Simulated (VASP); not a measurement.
Calculation: PBE GGA, VASP's PBE PAW potentials (set 64) (plane waves; VASP).

VASP input:

POSCAR:
```
LiMg31O31
1
    8.4869590160     0.0000000000     0.0000000000
    0.0000000000     8.4869590160    -0.0000000000
   -0.0000000000    -0.0000000000     8.4869590160
Mg O Li
31 31 1
Direct
  0.5000000000   0.0000000000   0.0000000000
  0.7500000000   0.2500000000   0.0000000000
  0.7500000000   0.0000000000   0.2500000000
  0.0000000000   0.0000000000   0.0000000000
  0.2500000000   0.2500000000   0.0000000000
  0.4966980000   0.4986690000   0.0051830000
  0.7500000000   0.7500000000   0.0000000000
  0.2500000000   0.0000000000   0.2500000000
  0.5042820000   0.2510240000   0.2474290000
  0.7464530000   0.5001670000   0.2450980000
  0.5000000000   0.0000000000   0.5000000000
  0.7500000000   0.2500000000   0.5000000000
  0.7500000000   0.0000000000   0.7500000000
  0.0000000000   0.5000000000   0.0000000000
  0.2500000000   0.7500000000   0.0000000000
  0.0000000000   0.2500000000   0.2500000000
  0.2529070000   0.5019040000   0.2549170000
  0.4963940000   0.7463430000   0.2526800000
  0.0000000000   0.0000000000   0.5000000000
  0.2500000000   0.2500000000   0.5000000000
  0.7500000000   0.7500000000   0.5000000000
  0.2500000000   0.0000000000   0.7500000000
  0.5000000000   0.2500000000   0.7500000000
  0.7500000000   0.5000000000   0.7500000000
  0.0000000000   0.7500000000   0.2500000000
  0.0000000000   0.5000000000   0.5000000000
  0.2500000000   0.7500000000   0.5000000000
  0.0000000000   0.2500000000   0.7500000000
  0.2500000000   0.5000000000   0.7500000000
  0.5000000000   0.7500000000   0.7500000000
  0.0000000000   0.7500000000   0.7500000000
  0.7501290000   0.2546670000   0.2547070000
  0.0000000000   0.5000000000   0.2500000000
  0.0000000000   0.2500000000   0.5000000000
  0.2522940000   0.2492930000   0.2459250000
  0.7556530000   0.7520470000   0.2547840000
  0.0000000000   0.0000000000   0.2500000000
  0.4972590000   0.2475270000   0.4994970000
  0.7473630000   0.4994610000   0.4965010000
  0.0000000000   0.7500000000   0.5000000000
  0.7500000000   0.2500000000   0.7500000000
  0.0000000000   0.5000000000   0.7500000000
  0.0000000000   0.2500000000   0.0000000000
  0.2458650000   0.7452510000   0.2455970000
  0.5000000000   0.0000000000   0.2500000000
  0.2526880000   0.4997650000   0.5040630000
  0.5015870000   0.7484080000   0.5006280000
  0.7500000000   0.0000000000   0.5000000000
  0.2500000000   0.2500000000   0.7500000000
  0.5000000000   0.5000000000   0.7500000000
  0.7500000000   0.7500000000   0.7500000000
  0.0000000000   0.0000000000   0.7500000000
  0.5004840000   0.2540080000  -0.0039190000
  0.7481080000   0.4948300000   0.0043240000
  0.0000000000   0.7500000000   0.0000000000
  0.2500000000   0.0000000000   0.5000000000
  0.2500000000   0.7500000000   0.7500000000
  0.5000000000   0.0000000000   0.7500000000
  0.2466260000   0.5039400000   0.0041370000
  0.5004680000   0.7451970000   0.0040010000
  0.7500000000   0.0000000000   0.0000000000
  0.2500000000   0.0000000000   0.0000000000
  0.4957640000   0.4989800000   0.4946450000
```

**INCAR**
```
ALGO = Fast
EDIFF = 1E-5
EDIFFG = -0.03
ENCUT = 400
GGA = PE
IBRION = 2
ISIF = 2
ISMEAR = 0
ISPIN = 2
ISYM = 0
LASPH = .True.
LCHARG = .False.
LORBIT = 10
LREAL = Auto
LWAVE = .True.
MAGMOM = 63*0.0476
NELM = 100
NELMIN = 4
NSW = 70
NUPDOWN = 3
PREC = Normal
SIGMA = 0.05
SYSTEM = LiMg31O31
```

File KPOINTS:
```
Automatic mesh
0
gamma
1 1 1
0 0 0
```

POTCAR, in this order: Mg O Li (PBE.64 set). Program: vasp_gam.

Output of the run:

**OSZICAR**
```
       N       E                     dE             d eps       ncg     rms          rms(c)
DAV:   1     0.219051750183E+04    0.21905E+04   -0.11820E+05   648   0.123E+03
DAV:   2    -0.150769471216E+03   -0.23413E+04   -0.22461E+04   936   0.321E+02
DAV:   3    -0.406185206635E+03   -0.25542E+03   -0.25312E+03   736   0.112E+02
DAV:   4    -0.411140505526E+03   -0.49553E+01   -0.49422E+01   728   0.171E+01
DAV:   5    -0.411194762480E+03   -0.54257E-01   -0.54233E-01   720   0.177E+00    0.388E+01
RMM:   6    -0.363855974578E+03    0.47339E+02   -0.21302E+02   632   0.303E+01    0.117E+01
RMM:   7    -0.364388713066E+03   -0.53274E+00   -0.13844E+01   632   0.695E+00    0.797E+00
RMM:   8    -0.364027387007E+03    0.36133E+00   -0.15769E+00   633   0.391E+00    0.186E+00
RMM:   9    -0.364068015995E+03   -0.40629E-01   -0.24588E-01   633   0.128E+00    0.732E-01
RMM:  10    -0.364070384964E+03   -0.23690E-02   -0.66980E-02   633   0.529E-01    0.363E-01
RMM:  11    -0.364073750131E+03   -0.33652E-02   -0.18699E-02   633   0.273E-01    0.227E-01
RMM:  12    -0.364075283498E+03   -0.15334E-02   -0.31191E-03   632   0.133E-01    0.113E-01
RMM:  13    -0.364075612311E+03   -0.32881E-03   -0.89476E-04   632   0.717E-02    0.577E-02
RMM:  14    -0.364075661588E+03   -0.49277E-04   -0.22396E-04   628   0.336E-02    0.230E-02
RMM:  15    -0.364075671827E+03   -0.10239E-04   -0.67135E-05   532   0.164E-02    0.148E-02
RMM:  16    -0.364075671739E+03    0.88094E-07   -0.11813E-05   394   0.739E-03
   1 F= -.36407567E+03 E0= -.36405750E+03  d E =-.364076E+03  mag=     3.0000
       N       E                     dE             d eps       ncg     rms          rms(c)
DAV:   1    -0.364707470263E+03   -0.63180E+00   -0.10640E+02   668   0.298E+01    0.187E+00
RMM:   2    -0.364854700257E+03   -0.14723E+00   -0.23668E+00   632   0.418E+00    0.895E-01
RMM:   3    -0.364842053643E+03    0.12647E-01   -0.13922E-01   633   0.109E+00    0.611E-01
RMM:   4    -0.364830597956E+03    0.11456E-01   -0.47707E-02   632   0.505E-01    0.317E-01
RMM:   5    -0.364829113934E+03    0.14840E-02   -0.10900E-02   633   0.230E-01    0.126E-01
RMM:   6    -0.364829083347E+03    0.30587E-04   -0.17355E-03   633   0.914E-02    0.644E-02
RMM:   7    -0.364829099041E+03   -0.15694E-04   -0.41326E-04   631   0.433E-02    0.336E-02
RMM:   8    -0.364829108550E+03   -0.95089E-05   -0.92285E-05   548   0.207E-02
   2 F= -.36482911E+03 E0= -.36480993E+03  d E =-.753437E+00  mag=     3.0000
       N       E                     dE             d eps       ncg     rms          rms(c)
DAV:   1    -0.364851286412E+03   -0.22187E-01   -0.60176E+00   728   0.711E+00    0.408E-01
RMM:   2    -0.364859792540E+03   -0.85061E-02   -0.12599E-01   632   0.966E-01    0.204E-01
RMM:   3    -0.364858937362E+03    0.85518E-03   -0.73053E-03   633   0.248E-01    0.136E-01
RMM:   4    -0.364858287990E+03    0.64937E-03   -0.26712E-03   632   0.116E-01    0.660E-02
RMM:   5    -0.364858226131E+03    0.61860E-04   -0.54657E-04   630   0.511E-02    0.251E-02
RMM:   6    -0.364858227025E+03   -0.89365E-06   -0.86119E-05   559   0.199E-02
   3 F= -.36485823E+03 E0= -.36483899E+03  d E =-.782555E+00  mag=     3.0000
       N       E                     dE             d eps       ncg     rms          rms(c)
DAV:   1    -0.364917265806E+03   -0.59040E-01   -0.15511E+01   688   0.112E+01    0.569E-01
RMM:   2    -0.364943341773E+03   -0.26076E-01   -0.31039E-01   632   0.150E+00    0.262E-01
RMM:   3    -0.364942058894E+03    0.12829E-02   -0.16976E-02   633   0.381E-01    0.178E-01
RMM:   4    -0.364940761649E+03    0.12972E-02   -0.55798E-03   632   0.171E-01    0.553E-02
RMM:   5    -0.364940767740E+03   -0.60904E-05   -0.74890E-04   633   0.636E-02    0.248E-02
RMM:   6    -0.364940778554E+03   -0.10814E-04   -0.11993E-04   595   0.238E-02    0.148E-02
RMM:   7    -0.364940781209E+03   -0.26546E-05   -0.25890E-05   429   0.103E-02
   4 F= -.36494078E+03 E0= -.36492150E+03  d E =-.825542E-01  mag=     3.0000
       N       E                     dE             d eps       ncg     rms          rms(c)
DAV:   1    -0.364946055274E+03   -0.52767E-02   -0.10261E+01   688   0.917E+00    0.455E-01
RMM:   2    -0.364963160509E+03   -0.17105E-01   -0.20441E-01   632   0.123E+00    0.210E-01
RMM:   3    -0.364962252758E+03    0.90775E-03   -0.10866E-02   633   0.308E-01    0.145E-01
RMM:   4    -0.364961375003E+03    0.87776E-03   -0.38128E-03   632   0.142E-01    0.397E-02
RMM:   5    -0.364961386405E+03   -0.11403E-04   -0.44735E-04   630   0.502E-02    0.190E-02
RMM:   6    -0.364961393669E+03   -0.72641E-05   -0.69403E-05   555   0.185E-02
   5 F= -.36496139E+03 E0= -.36494214E+03  d E =-.103167E+00  mag=     3.0000
       N       E                     dE             d eps       ncg     rms          rms(c)
DAV:   1    -0.364969990979E+03   -0.86046E-02   -0.27690E+00   704   0.482E+00    0.239E-01
RMM:   2    -0.364974565544E+03   -0.45746E-02   -0.55931E-02   632   0.646E-01    0.109E-01
RMM:   3    -0.364974280868E+03    0.28468E-03   -0.30690E-03   633   0.163E-01    0.720E-02
RMM:   4    -0.364974062278E+03    0.21859E-03   -0.11023E-03   633   0.754E-02    0.191E-02
RMM:   5    -0.364974071038E+03   -0.87599E-05   -0.10575E-04   595   0.255E-02    0.965E-03
RMM:   6    -0.364974073164E+03   -0.21258E-05   -0.17240E-05   401   0.923E-03
   6 F= -.36497407E+03 E0= -.36495483E+03  d E =-.126795E-01  mag=     3.0000
       N       E                     dE             d eps       ncg     rms          rms(c)
DAV:   1    -0.364974682563E+03   -0.61153E-03   -0.10043E+00   720   0.290E+00    0.144E-01
RMM:   2    -0.364976346490E+03   -0.16639E-02   -0.20306E-02   632   0.389E-01    0.661E-02
RMM:   3    -0.364976245063E+03    0.10143E-03   -0.11157E-03   633   0.983E-02    0.439E-02
RMM:   4    -0.364976165947E+03    0.79115E-04   -0.39568E-04   632   0.452E-02    0.121E-02
RMM:   5    -0.364976169098E+03   -0.31504E-05   -0.39473E-05   493   0.155E-02
   7 F= -.36497617E+03 E0= -.36495693E+03  d E =-.147754E-01  mag=     3.0000
       N       E                     dE             d eps       ncg     rms          rms(c)
DAV:   1    -0.364979193216E+03   -0.30273E-02   -0.49672E-01   696   0.206E+00    0.112E-01
RMM:   2    -0.364980074622E+03   -0.88141E-03   -0.10532E-02   632   0.283E-01    0.516E-02
RMM:   3    -0.364980044570E+03    0.30053E-04   -0.57160E-04   633   0.712E-02    0.334E-02
RMM:   4    -0.364980011434E+03    0.33135E-04   -0.15253E-04   630   0.300E-02    0.114E-02
RMM:   5    -0.364980010633E+03    0.80078E-06   -0.21075E-05   395   0.115E-02
   8 F= -.36498001E+03 E0= -.36496080E+03  d E =-.384154E-02  mag=     3.0000
       N       E                     dE             d eps       ncg     rms          rms(c)
DAV:   1    -0.364980420285E+03   -0.40885E-03   -0.40967E-01   696   0.187E+00    0.101E-01
RMM:   2    -0.364981157363E+03   -0.73708E-03   -0.87271E-03   632   0.258E-01    0.470E-02
RMM:   3    -0.364981133244E+03    0.24119E-04   -0.47278E-04   633   0.648E-02    0.306E-02
RMM:   4    -0.364981106087E+03    0.27157E-04   -0.12580E-04   622   0.273E-02    0.101E-02
RMM:   5    -0.364981105495E+03    0.59222E-06   -0.17249E-05   388   0.104E-02
   9 F= -.36498111E+03 E0= -.36496192E+03  d E =-.493640E-02  mag=     3.0000
       N       E                     dE             d eps       ncg     rms          rms(c)
DAV:   1    -0.364981904399E+03   -0.79831E-03   -0.31394E-01   696   0.163E+00    0.850E-02
RMM:   2    -0.364982357672E+03   -0.45327E-03   -0.62555E-03   632   0.219E-01    0.397E-02
RMM:   3    -0.364982302627E+03    0.55045E-04   -0.35720E-04   633   0.563E-02    0.256E-02
RMM:   4    -0.364982271759E+03    0.30868E-04   -0.13642E-04   603   0.259E-02    0.869E-03
RMM:   5    -0.364982272247E+03   -0.48863E-06   -0.16663E-05   387   0.946E-03
  10 F= -.36498227E+03 E0= -.36496313E+03  d E =-.116675E-02  mag=     3.0000
```

OUTCAR:
```
------------------------ aborting loop because EDIFF is reached ----------------------------------------
  FORCE on cell =-STRESS in cart. coord.  units (eV):
  Direction    XX          YY          ZZ          XY          YZ          ZX
  --------------------------------------------------------------------------------------
  Total       -7.2068259     -7.2201198     -8.1344294     -0.0019430      0.0050534      0.0053909
  in kB      -18.8885361    -18.9233784    -21.3197133     -0.0050924      0.0132445      0.0141292
  external PRESSURE =     -19.7105426 kB  Pullay stress =       0.0000000 kB
  volume of cell :      611.30
      direct lattice vectors                 reciprocal lattice vectors
     8.486959016  0.000000000  0.000000000     0.117827834  0.000000000  0.000000000
     0.000000000  8.486959016  0.000000000     0.000000000  0.117827834  0.000000000
     0.000000000  0.000000000  8.486959016     0.000000000  0.000000000  0.117827834
  FREE ENERGIE OF THE ION-ELECTRON SYSTEM (eV)
  ---------------------------------------------------
  free  energy   TOTEN  =      -364.9822722475 eV

  energy  without entropy=     -364.9439882656  energy(sigma->0) =     -364.96313026

 total charge

# of ion       s       p       d       tot
------------------------------------------
    1        0.150   0.171   0.074   0.395
    2        0.151   0.171   0.074   0.396
    3        0.150   0.170   0.073   0.393
    4        0.152   0.170   0.074   0.396
    5        0.151   0.171   0.074   0.396
    6        0.156   0.179   0.074   0.409
    7        0.151   0.171   0.074   0.396
    8        0.150   0.170   0.073   0.393
    9        0.154   0.175   0.073   0.401
   10        0.154   0.175   0.073   0.401
   11        0.154   0.176   0.078   0.407
   12        0.151   0.171   0.074   0.396
   13        0.152   0.169   0.073   0.394
   14        0.150   0.171   0.074   0.395
   15        0.151   0.171   0.074   0.396
   16        0.150   0.170   0.073   0.393
   17        0.154   0.175   0.073   0.402
   18        0.154   0.175   0.073   0.401
   19        0.152   0.171   0.074   0.397
   20        0.151   0.171   0.074   0.395
   21        0.151   0.171   0.074   0.395
   22        0.152   0.169   0.073   0.394
   23        0.150   0.170   0.073   0.393
   24        0.150   0.170   0.073   0.392
   25        0.150   0.170   0.073   0.393
   26        0.154   0.176   0.078   0.407
   27        0.151   0.171   0.074   0.396
   28        0.152   0.169   0.073   0.394
   29        0.150   0.170   0.073   0.393
   30        0.150   0.170   0.073   0.393
   31        0.152   0.169   0.073   0.394
   32        1.574   3.549   0.000   5.123
   33        1.576   3.563   0.000   5.140
   34        1.576   3.542   0.000   5.118
   35        1.574   3.549   0.000   5.122
   36        1.574   3.549   0.000   5.122
   37        1.574   3.552   0.000   5.126
   38        1.573   3.542   0.000   5.115
   39        1.573   3.542   0.000   5.115
   40        1.576   3.542   0.000   5.118
   41        1.576   3.547   0.000   5.123
   42        1.574   3.548   0.000   5.123
   43        1.575   3.547   0.000   5.122
   44        1.574   3.549   0.000   5.123
   45        1.576   3.563   0.000   5.139
   46        1.573   3.542   0.000   5.115
   47        1.573   3.542   0.000   5.115
   48        1.576   3.542   0.000   5.118
   49        1.576   3.547   0.000   5.123
   50        1.576   3.555   0.000   5.131
   51        1.576   3.547   0.000   5.123
   52        1.578   3.548   0.000   5.125
   53        1.574   3.543   0.000   5.117
   54        1.574   3.543   0.000   5.117
   55        1.575   3.547   0.000   5.122
   56        1.576   3.542   0.000   5.118
   57        1.576   3.547   0.000   5.123
   58        1.574   3.548   0.000   5.123
   59        1.574   3.543   0.000   5.117
   60        1.574   3.543   0.000   5.117
   61        1.575   3.547   0.000   5.122
   62        1.575   3.547   0.000   5.122
   63        0.095   0.196   0.000   0.291
--------------------------------------------------
tot         53.612 115.464   2.286 171.362

 magnetization (x)

# of ion       s       p       d       tot
------------------------------------------
    1        0.008   0.000   0.000   0.008
    2        0.008   0.000  -0.000   0.008
    3        0.008   0.000   0.000   0.009
    4        0.010   0.000  -0.000   0.010
    5        0.008   0.000  -0.000   0.008
    6        0.008   0.012   0.004   0.024
    7        0.008   0.000  -0.000   0.008
    8        0.008   0.000   0.000   0.009
    9        0.008   0.010   0.004   0.022
   10        0.008   0.010   0.004   0.022
   11        0.006   0.001   0.000   0.007
   12        0.008   0.000  -0.000   0.008
   13        0.010   0.000  -0.000   0.010
   14        0.008   0.000   0.000   0.008
   15        0.008   0.000  -0.000   0.008
   16        0.008   0.000   0.000   0.009
   17        0.008   0.010   0.004   0.022
   18        0.008   0.010   0.004   0.022
...
```
(Selected blocks of OUTCAR.)

**CONTCAR**
```
LiMg31O31
   1.00000000000000
     8.4869590160000001    0.0000000000000000    0.0000000000000000
     0.0000000000000000    8.4869590160000001    0.0000000000000000
     0.0000000000000000    0.0000000000000000    8.4869590160000001
  Mg              O               Li
    31    31     1
Direct
     0.4999094737547720    0.9998137785836618    0.9982376352269314
     0.7491394522145629    0.2505810938420183    0.0000140615896178
     0.7508091303953721    0.9998945847060846    0.2505760701819372
     0.9999399665810307    0.9999040669853220    0.9992331480131760
     0.2506294967661219    0.2505471425208325    0.0000054862104032
     0.4999130803307643    0.4998681388876959    0.9905721522382029
     0.7492020368962012    0.7491773493159758    0.0000737283181701
     0.2490317282516837    0.9998357339147909    0.2507281383176893
     0.4998858416134854    0.2409432541975670    0.2527332622239705
     0.7587639515642270    0.4998250316109659    0.2528188703370965
     0.4999865911301278    0.9998995019149538    0.5019119890870417
     0.7466301005279735    0.2530953404816084    0.4998653088985253
     0.7498983628077428    0.9998890352284989    0.7494121013895871
     0.9997694062165463    0.4998901649077618    0.9982763944082955
     0.2505720656688017    0.7491191142462496    0.0001271658287205
     0.9999308111745555    0.2490182058709865    0.2505845119130188
     0.2409176748053207    0.4999245752740506    0.2526815067267466
     0.4998637590919279    0.7587779351522330    0.2528394758348662
     0.9999039017934279    0.9999035380655555    0.5011991697199621
     0.2531325011183478    0.2531554014206918    0.4998980533314644
     0.7465763456741950    0.7465687392316106    0.4999576774835077
     0.2498396472479868    0.9997841951988531    0.7495633436660000
     0.4998533227653975    0.2521335547984231    0.7460554145424222
     0.7474475370554530    0.4998814212438792    0.7459135316743900
     0.9998051940619953    0.7507589202540489    0.2507768067191824
     0.9998855672136293    0.4999120469472179    0.5018663464209890
     0.2531095148221542    0.7466268460799760    0.4999104759636371
     0.9998163215527919    0.2498553113272819    0.7494828260478734
     0.2521312277507037    0.4997981888006335    0.7461960636686458
     0.4997476639858682    0.7474866195077183    0.7461068583480625
     0.9997771257787027    0.7499361139638276    0.7496172798865264
     0.7473198819354531    0.2525256523678509    0.2500297664415477
     0.9999003749491367    0.4999451804089850    0.2487377180199270
     0.9997441208711193    0.2495567041441962    0.4993485821296133
     0.2523504404959520    0.2523915488362196    0.2500130358431543
     0.7472356662992128    0.7472586396261853    0.2501035478633465
     0.9998900643205869    0.9998290914033999    0.2498531924587845
     0.4998776602985305    0.2458257406560967    0.4974079319407952
     0.7540872429360765    0.4998251352618150    0.4975061140320922
     0.9998535842590636    0.7502671582527115    0.4994131837099772
     0.7489357367439684    0.2506963887130062    0.7501284622173767
     0.9998874202127321    0.4999070379736945    0.7511874192810396
     0.9998557000775096    0.2504732916504664    0.0008049583547905
     0.2525603950495492    0.7472764605169939    0.2500525466707113
     0.4999444114738055    0.9998456751785222    0.2488099564516630
     0.2457715922894994    0.4999077675581465    0.4974202964386562
     0.4998247958325253    0.7539129296108157    0.4975481361067970
     0.7501927032346997    0.9998733850568832    0.4992754655822766
     0.2507321401928844    0.2506685896727211    0.7500164039638938
     0.4997610058461650    0.4997985215193413    0.7525398592399413
     0.7489632763912794    0.7490399356000919    0.7501507981775116
     0.9998646398835106    0.9998945952519489    0.7504710210170871
     0.4998985827763581    0.2521653489773558    0.0031960494621185
     0.7474573766136274    0.4998731903843868    0.0032219342602210
     0.9999370656714668    0.7493391717073333    0.0010122500435926
     0.2496420325932255    0.9998817561282678    0.4994186838324638
     0.2505981314112145    0.7489890616849076    0.7500709932525701
     0.4998929424609536    0.9999006184206451    0.7510787410555279
     0.2522894677989441    0.4998173782010201    0.0032848590146219
     0.4998522418109987    0.7475938352331915    0.0030866329241118
     0.7493887652150972    0.9998004770349661    0.0008326202781282
     0.2504652189985093    0.9999244526820837    0.0008986719361935
     0.4992285204444894    0.4996713358047674    0.5160423137827995
```

File OUTCAR:
```
 val. band max:        7.7995151941   @ k =   0.0000   0.0000   0.0000

 cond. band min:       6.1414887516   @ k =   0.0000   0.0000   0.0000


 Fermi energy:         8.0450109132

 spin component 1

 k-point     1 :       0.0000    0.0000    0.0000
  band No.  band energies     occupation
      1     -14.3242      1.00000
      2     -13.6807      1.00000
      3     -13.6731      1.00000
      4     -13.6529      1.00000
      5     -13.6522      1.00000
      6     -13.6104      1.00000
      7     -13.4999      1.00000
      8     -13.2879      1.00000
      9     -13.2823      1.00000
     10     -13.2580      1.00000
     11     -13.2577      1.00000
     12     -13.2571      1.00000
     13     -13.2057      1.00000
     14     -13.2054      1.00000
     15     -13.1702      1.00000
     16     -13.1651      1.00000
     17     -13.1556      1.00000
     18     -13.1417      1.00000
     19     -13.1414      1.00000
     20     -13.0854      1.00000
     21     -13.0518      1.00000
     22     -13.0190      1.00000
     23     -13.0186      1.00000
     24     -12.8784      1.00000
     25     -12.8760      1.00000
     26     -12.8536      1.00000
     27     -12.8498      1.00000
     28     -12.8053      1.00000
     29     -12.8049      1.00000
     30     -12.8014      1.00000
     31     -12.6894      1.00000
     32      -1.6808      1.00000
     33      -1.6807      1.00000
     34      -1.6784      1.00000
     35      -1.5821      1.00000
     36      -1.1463      1.00000
     37      -1.1463      1.00000
     38      -1.1440      1.00000
     39      -0.9816      1.00000
     40      -0.6566      1.00000
     41      -0.6563      1.00000
     42      -0.6542      1.00000
     43      -0.6195      1.00000
     44      -0.6107      1.00000
     45      -0.6104      1.00000
     46      -0.5712      1.00000
     47      -0.5617      1.00000
     48      -0.5296      1.00000
     49      -0.5292      1.00000
...
```

At this cut-off the stress carries a Pulay error, which pulls relaxed volumes low. The supercell is sampled at Γ alone, which is coarse: total energies, pressure and levels can be off, energies of defects by several tenths of an eV.

The cell is a neutral supercell with a defect, built from MgO (rock salt): Li_Mg-vac_O. NUPDOWN = 3 holds it in a high-spin state with three unpaired electrons. This is an excited state, not the ground state: an empty spin-down level (6.14 eV) lies below the highest filled spin-up level (7.80 eV). The energy and relaxed positions belong to that state, at a fixed cell.
